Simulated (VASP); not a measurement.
# SnS monolayer and its bilayer, part 2 of 6

What are the lattice, gap and band positions of SnS monolayer, and what does a second sheet change?

VASP 6.6.1, plane waves and PAW; the level of theory is named at each step.

So far. Step 2 (Relaxing the monolayer): The run ended after 15 ionic steps, 0.148 eV below its first step, once forces and stress met EDIFFG = -0.015.

## Step 3: A second relaxation

Level of this step: optB86b-vdW; plane waves and PAW (Sn, S) (VASP).

The plane waves were chosen for the start cell, so the relaxation is repeated from its end.

File INCAR:

```
SYSTEM = SnS
PREC = Normal
ENCUT = 350
EDIFF = 1E-06
NELM = 120
ISMEAR = 0
SIGMA = 0.03
LREAL = .FALSE.
ALGO = Normal
GGA = MK
AGGAC = 0
LUSE_VDW = .TRUE.
PARAM1 = 0.1234
PARAM2 = 1
LASPH = .TRUE.
NBANDS = 16
LORBIT = 11
LWAVE = .FALSE.
LCHARG = .FALSE.
KPAR = 4
IBRION = 2
NSW = 30
ISIF = 3
EDIFFG = -0.015
POTIM = 0.4
IDIPOL = 3
LDIPOL = .TRUE.
DIPOL = 0.5 0.5 0.5
LATTICE_CONSTRAINTS = .TRUE. .TRUE. .FALSE.
```

File POSCAR:

```
SnS
1.0
    4.1421318310      0.0000000000      0.0000000000
    0.0000000000      4.0561850646      0.0000000000
    0.0000000000      0.0000000000     22.0000000000
Sn S
2 2
Direct
    0.0869687100      0.0000000000      0.5670216501
    0.5869687100      0.5000000000      0.4329783499
    0.5330312900      0.5000000000      0.5498924463
    0.0330312900      0.0000000000      0.4501075537
```

File KPOINTS:

```
Automatic mesh
0
Gamma
7 8 1
0 0 0
```

Potentials, in the order of the species: Sn and S (PBE family, release 64).

Started as:

```console
mpirun -np 4 vasp_std
```

Output:

```text
[banner, memory and clock lines left out]
running    4 mpi-ranks, on    1 nodes
 distrk:  each k-point on    1 cores,    4 groups
 distr:  one band on    1 cores,    1 groups

 POSCAR found type information on POSCAR SnS
 POSCAR found :  2 types and       4 ions
 [... a notice as in an earlier step ...]

 [... a notice as in an earlier step ...]

 LDA part: xc-table for (Slater+PW92), standard interpolation
 POSCAR, INCAR and KPOINTS ok, starting setup
 FFT: planning ... GRIDC
 FFT: planning ... GRID_SOFT
 FFT: planning ... GRID
 WAVECAR not read
 entering main loop
       N       E                     dE             d eps       ncg     rms          rms(c)
DAV:   1     0.131364903312E+03    0.13136E+03   -0.49124E+03   640   0.629E+02
DAV:   2     0.103071998778E+02   -0.12106E+03   -0.11490E+03   992   0.132E+02
DAV:   3    -0.965686528571E+01   -0.19964E+02   -0.19775E+02   816   0.644E+01
DAV:   4    -0.102838382551E+02   -0.62697E+00   -0.62430E+00   880   0.141E+01
DAV:   5    -0.102974347557E+02   -0.13597E-01   -0.13594E-01   848   0.212E+00    0.775E+00
DAV:   6    -0.945658785846E+01    0.84085E+00   -0.20351E+00   856   0.679E+00    0.527E+00
DAV:   7    -0.944057189684E+01    0.16016E-01   -0.44409E-01   920   0.315E+00    0.214E+00
DAV:   8    -0.942561495021E+01    0.14957E-01   -0.69145E-02   936   0.126E+00    0.256E-01
DAV:   9    -0.942161896284E+01    0.39960E-02   -0.12291E-02   936   0.552E-01    0.115E-01
DAV:  10    -0.941777528612E+01    0.38437E-02   -0.29422E-03   920   0.236E-01    0.483E-02
DAV:  11    -0.941610066240E+01    0.16746E-02   -0.12260E-03   928   0.135E-01    0.420E-02
DAV:  12    -0.941520584020E+01    0.89482E-03   -0.33036E-04   856   0.881E-02    0.192E-02
DAV:  13    -0.941480053649E+01    0.40530E-03   -0.31224E-04   680   0.927E-02    0.169E-02
DAV:  14    -0.941476433002E+01    0.36206E-04   -0.15440E-04   640   0.931E-02    0.808E-03
DAV:  15    -0.941482384242E+01   -0.59512E-04   -0.89998E-05   640   0.587E-02    0.313E-03
DAV:  16    -0.941491388568E+01   -0.90043E-04   -0.23441E-05   816   0.226E-02    0.224E-03
DAV:  17    -0.941494503363E+01   -0.31148E-04   -0.25996E-06   704   0.713E-03    0.615E-04
DAV:  18    -0.941496697044E+01   -0.21937E-04   -0.21395E-06   696   0.645E-03    0.302E-04
DAV:  19    -0.941497195784E+01   -0.49874E-05   -0.11321E-06   600   0.363E-03    0.146E-04
DAV:  20    -0.941497252375E+01   -0.56591E-06   -0.23690E-07   696   0.174E-03
   1 F= -.94149725E+01 E0= -.94149725E+01  d E =-.941497E+01
 curvature:   0.00 expect dE= 0.000E+00 dE for cont linesearch  0.000E+00
 trial: gam= 0.00000 g(F)=  0.127E-04 g(S)=  0.215E-04 ort = 0.000E+00 (trialstep = 0.100E+01)
 search vector abs. value=  0.342E-04
 reached required accuracy - stopping structural energy minimisation
```

Elapsed: 76 s, on 4 MPI ranks of AMD EPYC 7R43, shared host; peak memory 1.8 GiB; 4.9 min of CPU time.

OUTCAR, selected parts (step 3):

```text
  LATTYP: Found a simple orthorhombic cell.
 ALAT       =     4.0561850646
 B/A-ratio  =     1.0211890644
 C/A-ratio  =     5.4238156419

 Found     20 irreducible k-points:

   ENCUT  =  350.0 eV  25.72 Ry    5.07 a.u.   6.32  6.19 33.56*2*pi/ulx,y,z

   NELECT =      20.0000    total number of electrons

 dipolmoment           0.000000      0.000000      0.000000 electrons x Angstroem

 E-fermi :  -2.2254

 k-point     1 :       0.0000    0.0000    0.0000
  band No.  band energies     occupation
    ...
      6      -5.4918      2.00000
      7      -5.4622      2.00000
      8      -4.0692      2.00000
      9      -4.0459      2.00000
     10      -2.3651      2.00000
     11      -0.9392      0.00000
     12       0.9884      0.00000
     13       1.4214      0.00000
     14       1.9081      0.00000
     15       2.0237      0.00000
    ...

 k-point     2 :       0.1429    0.0000    0.0000
  band No.  band energies     occupation
    ...
      6      -5.3202      2.00000
      7      -5.2200      2.00000
      8      -3.9913      2.00000
      9      -3.5118      2.00000
     10      -2.5410      2.00000
     11      -0.7324      0.00000
     12       0.9438      0.00000
     13       1.3811      0.00000
     14       1.5871      0.00000
     15       1.7718      0.00000
    ...

Total vdW correction in eV:      6.1132097

  Total        0.0465710     -0.0076402      0.0064755      0.0000000      0.0000000      0.0000000
  in kB        0.2018653     -0.0331168      0.0280685      0.0000000      0.0000000      0.0000000
  external PRESSURE =       0.0656057 kB  Pullay stress =       0.0000000 kB

 POSITION                                       TOTAL-FORCE (eV/Angst)
 -----------------------------------------------------------------------------------
      0.36024      0.00000     12.47448        -0.007339      0.000000      0.007433
      2.43130      2.02809      9.52552        -0.007339      0.000000     -0.007433
      2.20789      2.02809     12.09763         0.007339      0.000000     -0.001195
      0.13682      0.00000      9.90237         0.007339      0.000000      0.001195
 -----------------------------------------------------------------------------------
    total drift:                                0.002048      0.000000     -0.000003

  FREE ENERGIE OF THE ION-ELECTRON SYSTEM (eV)
  ---------------------------------------------------
  free  energy   TOTEN  =        -9.4149725237 eV

  energy  without entropy=       -9.4149725237  energy(sigma->0) =       -9.41497252

Total vdW correction in eV:      6.1132111

 vacuum level on the upper side and lower side of the slab         1.918         1.918

[... 8 parts as in an earlier step ...]

[... 6 further parts left out ...]
```

CONTCAR:

```
SnS
   1.00000000000000
     4.1421318310000004    0.0000000000000000    0.0000000000000000
     0.0000000000000000    4.0561850646000002    0.0000000000000000
     0.0000000000000000    0.0000000000000000   22.0000000000000000
  Sn              S
     2     2
Direct
     0.0869687100000007    0.0000000000000000    0.5670216501000027
     0.5869687100000007    0.5000000000000000    0.4329783498999973
     0.5330312899999967    0.5000000000000000    0.5498924462999994
     0.0330312899999967    0.0000000000000000    0.4501075537000006
```

Little changed from the start: no atom moved by 0.005 Å and no cell edge by 0.1 %.

Numbers from this step:

```yaml
electronic_cycles: 20
fermi_energy: -2.225 eV
```

The start already met the threshold, so nothing moved.

## Step 4: Vacuum level and density of states

A static run writes the electrostatic potential without exchange and correlation (LVHAR), which is flat in the vacuum and gives the level to count from. The dipole correction cancels the field that unlike faces would set up across the vacuum.

File INCAR:

```
SYSTEM = SnS
PREC = Normal
ENCUT = 350
EDIFF = 1E-06
NELM = 120
ISMEAR = 0
SIGMA = 0.03
LREAL = .FALSE.
ALGO = Fast
GGA = MK
AGGAC = 0
LUSE_VDW = .TRUE.
PARAM1 = 0.1234
PARAM2 = 1
LASPH = .TRUE.
NBANDS = 16
LORBIT = 11
LWAVE = .FALSE.
LCHARG = .TRUE.
IDIPOL = 3
LDIPOL = .TRUE.
DIPOL = 0.5 0.5 0.5
LVHAR = .TRUE.
LVACPOTAV = .TRUE.
NEDOS = 1500
LELF = .TRUE.
```

POSCAR is that of step 3.

KPOINTS is that of step 3.

File KPOINTS_OPT:

```
Line mode
14
Line-mode
Reciprocal
  0.00000000   0.00000000   0.00000000 GAMMA
 -0.50000000   0.00000000   0.00000000 X

 -0.50000000   0.00000000   0.00000000 X
 -0.50000000  -0.50000000   0.00000000 S

 -0.50000000  -0.50000000   0.00000000 S
  0.00000000  -0.50000000   0.00000000 Y

  0.00000000  -0.50000000   0.00000000 Y
  0.00000000   0.00000000   0.00000000 GAMMA

  0.00000000   0.00000000   0.00000000 GAMMA
 -0.50000000  -0.50000000   0.00000000 S
```

Started as:

```console
mpirun -np 4 vasp_std
```

Output:

```text
[banner, memory and clock lines left out]
running    4 mpi-ranks, on    1 nodes
 distrk:  each k-point on    4 cores,    1 groups
 distr:  one band on    1 cores,    4 groups

 POSCAR found type information on POSCAR SnS
 POSCAR found :  2 types and       4 ions
 [... a notice as in an earlier step ...]

 [... a notice as in an earlier step ...]

 LDA part: xc-table for (Slater+PW92), standard interpolation
 POSCAR, INCAR and KPOINTS ok, starting setup
 FFT: planning ... GRIDC
 FFT: planning ... GRID_SOFT
 FFT: planning ... GRID
 WAVECAR not read
 entering main loop
       N       E                     dE             d eps       ncg     rms          rms(c)
DAV:   1     0.131364903311E+03    0.13136E+03   -0.49124E+03   640   0.629E+02
DAV:   2     0.103071998773E+02   -0.12106E+03   -0.11490E+03   992   0.132E+02
DAV:   3    -0.965686528606E+01   -0.19964E+02   -0.19775E+02   816   0.644E+01
DAV:   4    -0.102838382555E+02   -0.62697E+00   -0.62430E+00   880   0.141E+01
DAV:   5    -0.102974347560E+02   -0.13597E-01   -0.13594E-01   848   0.212E+00    0.775E+00
RMM:   6    -0.945775930283E+01    0.83968E+00   -0.14511E+00   670   0.493E+00    0.513E+00
RMM:   7    -0.944878039095E+01    0.89789E-02   -0.53345E-01   724   0.310E+00    0.217E+00
RMM:   8    -0.942523863072E+01    0.23542E-01   -0.90473E-02   735   0.157E+00    0.367E-01
RMM:   9    -0.942088096674E+01    0.43577E-02   -0.86273E-03   818   0.571E-01    0.102E-01
RMM:  10    -0.941802905126E+01    0.28519E-02   -0.48300E-03   832   0.327E-01    0.691E-02
RMM:  11    -0.941606551401E+01    0.19635E-02   -0.26065E-03   835   0.218E-01    0.518E-02
RMM:  12    -0.941472847646E+01    0.13370E-02   -0.15087E-03   850   0.184E-01    0.556E-02
RMM:  13    -0.941478853713E+01   -0.60061E-04   -0.48301E-04   798   0.105E-01    0.148E-02
RMM:  14    -0.941478655739E+01    0.19797E-05   -0.23940E-04   800   0.106E-01    0.884E-03
RMM:  15    -0.941480980519E+01   -0.23248E-04   -0.99280E-05   822   0.667E-02    0.403E-03
RMM:  16    -0.941488325331E+01   -0.73448E-04   -0.23566E-05   773   0.265E-02    0.183E-03
RMM:  17    -0.941493054080E+01   -0.47287E-04   -0.14715E-05   739   0.175E-02    0.101E-03
RMM:  18    -0.941496866043E+01   -0.38120E-04   -0.81016E-06   711   0.114E-02    0.879E-04
RMM:  19    -0.941497104004E+01   -0.23796E-05   -0.21917E-06   622   0.513E-03    0.454E-04
RMM:  20    -0.941497222150E+01   -0.11815E-05   -0.36670E-07   573   0.286E-03    0.235E-04
RMM:  21    -0.941497209058E+01    0.13092E-06   -0.27391E-07   528   0.219E-03
|                                                                             |
|           W    W    AA    RRRRR   N    N  II  N    N   GGGG   !!!           |
|           W    W   A  A   R    R  NN   N  II  NN   N  G    G  !!!           |
|           W    W  A    A  R    R  N N  N  II  N N  N  G       !!!           |
|           W WW W  AAAAAA  RRRRR   N  N N  II  N  N N  G  GGG   !            |
|           WW  WW  A    A  R   R   N   NN  II  N   NN  G    G                |
|           W    W  A    A  R    R  N    N  II  N    N   GGGG   !!!           |
|                                                                             |
|     Did not find any points to average over, which means that no vacuum     |
|     field-free region was found. Please increase the size of  your cell     |
|     in the dimension of the dipole correction to obtain accurate            |
|     workfunction values.                                                    |
|                                                                             |

   1 F= -.94149721E+01 E0= -.94149721E+01  d E =-.446534E-11
 Start KPOINTS_OPT (optional k-point list driver)
k-point batch [1-20\70]
       N       E                     dE             ncg
DAV:   1    -0.396505969463E+03   -0.54139E+04      640
DAV:   2    -0.251654645052E+04   -0.21200E+04     1048
DAV:   3    -0.286492269019E+04   -0.34838E+03      816
DAV:   4    -0.287638322348E+04   -0.11461E+02      888
DAV:   5    -0.287657830174E+04   -0.19508E+00      808
DAV:   6    -0.287658604811E+04   -0.77464E-02      936
DAV:   7    -0.287658632240E+04   -0.27429E-03      880
DAV:   8    -0.287658633867E+04   -0.16269E-04      848
DAV:   9    -0.287658633919E+04   -0.52202E-06      640
[...]
k-point batch [61-70\70]
       N       E                     dE             ncg
DAV:   1     0.148083690861E+03   -0.41051E+04      320
DAV:   2    -0.101187890399E+04   -0.11600E+04      432
DAV:   3    -0.118829674115E+04   -0.17642E+03      456
DAV:   4    -0.119371494839E+04   -0.54182E+01      424
DAV:   5    -0.119383955698E+04   -0.12461E+00      432
DAV:   6    -0.119384468256E+04   -0.51256E-02      432
DAV:   7    -0.119384495248E+04   -0.26991E-03      440
DAV:   8    -0.119384496847E+04   -0.15994E-04      424
DAV:   9    -0.119384496939E+04   -0.92227E-06      368
```

Run time: 49 s. Hardware: 4 MPI ranks; peak memory 0.97 GiB; 3.2 min of CPU time.

From OUTCAR (step 4):

```text
 Found     20 irreducible k-points:

   NELECT =      20.0000    total number of electrons

 E-fermi :  -2.2377

 k-point     1 :       0.0000    0.0000    0.0000
  band No.  band energies     occupation
    ...
      6      -5.4917      2.00000
      7      -5.4622      2.00000
      8      -4.0692      2.00000
      9      -4.0458      2.00000
     10      -2.3651      2.00000
     11      -0.9391      0.00000
     12       0.9914      0.00000
     13       1.4214      0.00000
     14       1.9245      0.00000
     15       2.0702      0.00000
    ...

 k-point     2 :       0.1429    0.0000    0.0000
  band No.  band energies     occupation
    ...
      6      -5.3202      2.00000
      7      -5.2199      2.00000
      8      -3.9913      2.00000
      9      -3.5117      2.00000
     10      -2.5409      2.00000
     11      -0.7323      0.00000
     12       0.9445      0.00000
     13       1.3842      0.00000
     14       1.5872      0.00000
     15       1.7719      0.00000
    ...

Total vdW correction in eV:      6.1132087

  Total        0.0463776     -0.0078329      0.0061153      0.0000000      0.0000000      0.0000000
  in kB        0.2010271     -0.0339525      0.0265071      0.0000000      0.0000000      0.0000000
  external PRESSURE =       0.0645272 kB  Pullay stress =       0.0000000 kB

 POSITION                                       TOTAL-FORCE (eV/Angst)
 -----------------------------------------------------------------------------------
      0.36024      0.00000     12.47448        -0.007347      0.000000      0.007442
      2.43130      2.02809      9.52552        -0.007347      0.000000     -0.007442
      2.20789      2.02809     12.09763         0.007347      0.000000     -0.001191
      0.13682      0.00000      9.90237         0.007347      0.000000      0.001191
 -----------------------------------------------------------------------------------
    total drift:                                0.002094      0.000000     -0.000003

  FREE ENERGIE OF THE ION-ELECTRON SYSTEM (eV)
  ---------------------------------------------------
  free  energy   TOTEN  =        -9.4149720906 eV

  energy  without entropy=       -9.4149720906  energy(sigma->0) =       -9.41497209

Total vdW correction in eV:      6.1132147

 vacuum level on the upper side and lower side of the slab         2.368         2.368

[... 11 parts as in an earlier step ...]

[... 5 further parts left out ...]
```

Numbers from this step:

```yaml
electronic_cycles: 21
fermi_energy: -2.238 eV
least_gap_on_mesh_and_path: 1.376 eV
least_direct_gap_on_mesh_and_path: 1.426 eV
vacuum_levels: 2.368, 2.368 eV
ionisation_potentials_of_the_upper_and_lower_face: 4.683, 4.683 eV
electron_affinities_of_the_upper_and_lower_face: 3.307, 3.307 eV
```

The electronic bands at the labelled points (eV, zero at the valence-band top; v1 is the highest filled band, c1 the lowest empty one):

```tsv
point	v4	v3	v2	v1	c1	c2	c3	c4
Γ	-3.15	-1.75	-1.73	-0.05	1.38	3.31	3.74	4.25
0.46 of the way	-2.57	-1.58	-0.64	-0.47	1.89	2.55	3.45	3.78
X	-1.80	-1.80	-0.39	-0.39	1.94	1.94	2.83	2.83
0.46 of the way	-2.19	-2.19	-1.24	-1.24	2.55	2.55	3.81	3.81
S	-3.30	-3.30	-1.62	-1.62	3.66	3.66	4.49	4.49
0.54 of the way	-2.21	-2.21	-1.31	-1.31	2.50	2.50	3.77	3.77
Y	-1.78	-1.78	-0.48	-0.48	1.89	1.89	2.73	2.73
0.46 of the way	-2.47	-1.53	-0.55	-0.54	2.05	2.23	3.13	3.69
Γ	-3.15	-1.75	-1.73	-0.05	1.38	3.31	3.74	4.25
0.46 of the way	-2.49	-1.52	-0.99	-0.32	2.06	2.76	2.78	4.03
S	-3.30	-3.30	-1.62	-1.62	3.66	3.66	4.49	4.49
```

Of the projections kept (Sn, S), the largest for each band there; the rest of the weight can lie on other orbitals:

```tsv
point	v4	v3	v2	v1	c1	c2	c3	c4
Γ	S 0.66	S 0.77	S 0.77	S 0.63	Sn 0.90	Sn 0.52	Sn 0.91	Sn 0.94
X	S 0.83	S 0.83	Sn 0.55	Sn 0.55	Sn 0.68	Sn 0.68	Sn 0.94	Sn 0.94
S	S 0.58	S 0.58	S 0.52	S 0.52	Sn 0.81	Sn 0.81	Sn 0.53	Sn 0.53
Y	S 0.85	S 0.85	Sn 0.59	Sn 0.59	Sn 0.70	Sn 0.70	Sn 0.93	Sn 0.93
Γ	S 0.66	S 0.77	S 0.77	S 0.63	Sn 0.90	Sn 0.52	Sn 0.91	Sn 0.94
S	S 0.58	S 0.58	S 0.52	S 0.52	Sn 0.81	Sn 0.81	Sn 0.53	Sn 0.53
```

Zero at the Fermi level. Table of planar average of the electrostatic potential by height:

height (Å), planar average of the electrostatic potential (eV) and a bar from the least value:
```
        0        4.6 ##############################
        1        4.6 ##############################
        2        4.6 ##############################
        3        4.6 ##############################
        4        4.6 ##############################
        5        4.6 ##############################
        6        4.6 ##############################
        7        4.6 ##############################
        8        4.0 #############################
        9       -3.4 ################
       10      -12.2 
       11        2.3 ##########################
       12      -12.2 
       13       -3.4 ################
       14        4.0 #############################
       15        4.6 ##############################
       16        4.6 ##############################
       17        4.6 ##############################
       18        4.6 ##############################
       19        4.6 ##############################
       20        4.6 ##############################
       21        4.6 ##############################
```

Density of states in the PAW spheres, an atom over height of the layer and energy from the Fermi level.

Values in states/eV, 22 rows by 4 columns, each cell a mean:
```
0.00 0.00 0.00 0.00
0.04 0.06 0.06 0.04
0.48 0.54 0.54 0.48
0.45 0.51 0.51 0.45
0.20 0.18 0.18 0.20
0.40 0.69 0.69 0.40
0.44 0.88 0.88 0.44
0.28 0.61 0.61 0.28
0.28 0.48 0.48 0.28
0.42 0.63 0.63 0.42
0.34 0.44 0.44 0.34
0.20 0.22 0.22 0.20
0.15 0.16 0.16 0.15
0.19 0.16 0.16 0.19
0.12 0.07 0.07 0.12
0.04 0.02 0.02 0.04
0.29 0.13 0.13 0.29
0.44 0.14 0.14 0.44
0.71 0.20 0.20 0.71
1.03 0.22 0.22 1.03
0.18 0.04 0.04 0.18
0.00 0.00 0.00 0.00
```
Columns: height of the layer (Å) from 9.5 to 12.5 (not evenly spaced); rows upwards: energy from the Fermi level (eV) from -7.9 to 0.5.

Valence density in the ca plane at fractional y = 0.000, with atoms of Sn and S within 0.2 Å of it. It is the smooth field of the valence electrons, not physical close to the nuclei.

Values in units of 1e-1 e/Å³, 6 rows by 16 columns, each cell a mean:
```
0.0 0.0 0.0 0.0 0.0 0.0 0.2 4.4 9.1 3.7 1.9 2.2 0.7 0.0 0.0 0.0
0.0 0.0 0.0 0.0 0.0 0.0 0.1 1.2 2.5 0.9 0.8 0.8 0.2 0.0 0.0 0.0
0.0 0.0 0.0 0.0 0.0 0.0 0.1 0.4 0.6 0.3 0.5 0.4 0.1 0.0 0.0 0.0
0.0 0.0 0.0 0.0 0.0 0.0 0.1 0.7 1.3 0.7 1.1 1.1 0.3 0.0 0.0 0.0
0.0 0.0 0.0 0.0 0.0 0.0 0.2 3.2 7.5 2.9 1.6 2.0 0.8 0.1 0.0 0.0
0.0 0.0 0.0 0.0 0.0 0.0 0.3 6.2 6.5 6.0 1.0 1.7 1.1 0.1 0.0 0.0
```
Columns run along c (16.0 Å, from fractional 0.08 to 0.81 of the cell), rows up along a (4.1 Å). Atoms in or near the plane, at fractional coordinates: Sn at (0.57, 0.09), S at (0.45, 0.03).

ELF in the ca plane at fractional y = 0.000, with atoms of Sn and S within 0.2 Å of it. It is the smooth field of the valence electrons, not physical close to the nuclei.

Ten even steps from '0' (0.00) to '9' (0.99), each cell a mean:
```
00000000000000000025787678657899999975220000
00000000000000000013688886434789988642000000
00000000000000000001356664111345543210000000
00000000000000000000112321000011000000000000
00000000000000000000000000000000000000000000
00000000010000000000000000000111100000000000
00000000000000000000134431012345543210000000
00000000000000000002578775335788887642000000
00000000000000000025788887557899999874210000
00000000000000000136887678778999999986330000
00000000000000000147885378778999999986430000
```
Columns run along c (16.0 Å, from fractional 0.08 to 0.81 of the cell), rows up along a (4.1 Å). Atoms in or near the plane, at fractional coordinates: Sn at (0.57, 0.09), S at (0.45, 0.03).

The map of layer states is cut here 0.5 eV above the Fermi level, so it leaves out the states above that.

The vacuum level lies 4.68 eV above the highest filled level at the upper face; both faces agree, as the slab has next to no dipole.

The program found no field-free point at its default tolerance, but its printed level agrees with the flat part of the planar average.

(Part 2 of 6 ends here.)

[Lines on the potential files, build, host, timing and source positions are cut from VASP's logs without a mark.]

[Logs are printed without paths, hosts, clocks, repeated set-up lines and the standing remarks that a program may print on its own settings, such as how far it seeks lower states.]

[Hosts, paths, dates, database ids (printed as entryN), source tags and the programs' standing remarks are cut or masked in the printed files.]

[Runs that stopped without an error message from VASP are left out.]

[In band tables of VASP the shares of atoms and orbitals are scaled to a sum of 1 inside the atoms' spheres.]
